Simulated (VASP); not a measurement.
Level of theory: PBEsol GGA, VASP's PBE PAW potentials (set 64) (plane waves; VASP 6.6.1).

VASP ran on this input.

**INCAR**
```
# general
SYSTEM =Mg2Si
PREC   =Accurate
ENCUT  =500
LREAL  =F
LASPH  =T

# electronic loop
EDIFF  =1E-6
NELM   =100
ALGO   =Normal

# smearing
ISMEAR =1
SIGMA  =0.1

# functional
GGA    =PS

# ions
IBRION =2
NSW    =40
ISIF   =3
EDIFFG =-0.02
PSTRESS=450

# output
LWAVE  =F
LCHARG =F
```

### KPOINTS
```
Automatic mesh
0
Gamma
10 10 10
0 0 0
```

POSCAR:
```
Mg2Si
1
   -0.0000000000     2.7886230517     2.7886230517
    2.7886230517    -0.0000000000     2.7886230517
    2.7886230517     2.7886230517     0.0000000000
Mg Si
2 1
Direct
  0.2500000000   0.2500000000   0.2500000000
  0.7500000000   0.7500000000   0.7500000000
  1.0000000000   0.0000000000   1.0000000000
```

POTCAR, in this order: Mg Si (PBE.64 set). Program: vasp_std.

Output of the run:

OSZICAR:
```
       N       E                     dE             d eps       ncg     rms          rms(c)
DAV:   1     0.820443168277E+01    0.82044E+01   -0.30117E+03   752   0.728E+02
DAV:   2    -0.807073676106E+01   -0.16275E+02   -0.15569E+02  1056   0.750E+01
DAV:   3    -0.831306584671E+01   -0.24233E+00   -0.24231E+00  1000   0.104E+01
DAV:   4    -0.831381819308E+01   -0.75235E-03   -0.75234E-03  1200   0.668E-01
DAV:   5    -0.831381921667E+01   -0.10236E-05   -0.10235E-05  1008   0.174E-02    0.463E+00
DAV:   6    -0.775004786766E+01    0.56377E+00   -0.10120E+00   808   0.471E+00    0.289E+00
DAV:   7    -0.763147817290E+01    0.11857E+00   -0.47424E-01   936   0.329E+00    0.120E+00
DAV:   8    -0.762750867447E+01    0.39695E-02   -0.15374E-02   888   0.837E-01    0.169E-01
DAV:   9    -0.762715495151E+01    0.35372E-03   -0.13581E-03  1000   0.195E-01    0.121E-01
DAV:  10    -0.762715637902E+01   -0.14275E-05   -0.43793E-05  1024   0.513E-02    0.108E-01
DAV:  11    -0.762714802647E+01    0.83525E-05   -0.22456E-06  1040   0.138E-02    0.111E-02
DAV:  12    -0.762714810591E+01   -0.79439E-07   -0.86630E-08   544   0.213E-03
   1 F= 0.45543686E+01 E0= 0.45544912E+01  d E =0.455437E+01
```

OUTCAR:
```
------------------------ aborting loop because EDIFF is reached ----------------------------------------
  FORCE on cell =-STRESS in cart. coord.  units (eV):
  Direction    XX          YY          ZZ          XY          YZ          ZX
  --------------------------------------------------------------------------------------
  Total       12.1628408     12.1628408     12.1628408      0.0000000      0.0000000     -0.0000000
  in kB      449.3100878    449.3100878    449.3100878      0.0000000      0.0000000     -0.0000000
  external PRESSURE =      -0.6899122 kB  Pullay stress =     450.0000000 kB
  volume of cell :       43.37
      direct lattice vectors                 reciprocal lattice vectors
     0.000000000  2.788623052  2.788623052    -0.179299959  0.179299959  0.179299959
     2.788623052  0.000000000  2.788623052     0.179299959 -0.179299959  0.179299959
     2.788623052  2.788623052  0.000000000     0.179299959  0.179299959 -0.179299959
  FREE ENERGIE OF THE ION-ELECTRON SYSTEM (eV)
  ---------------------------------------------------
  free  energy   TOTEN  =        -7.6271481059 eV

  energy  without entropy=       -7.6267805078  energy(sigma->0) =       -7.62702557
  enthalpy is  TOTEN    =         4.5543686313 eV   P V=       12.1815167372

 reached required accuracy - stopping structural energy minimisation
```
(Selected blocks of OUTCAR.)

The compound is Mg2Si in the antifluorite structure. It was relaxed first under an external pressure of 45 GPa.
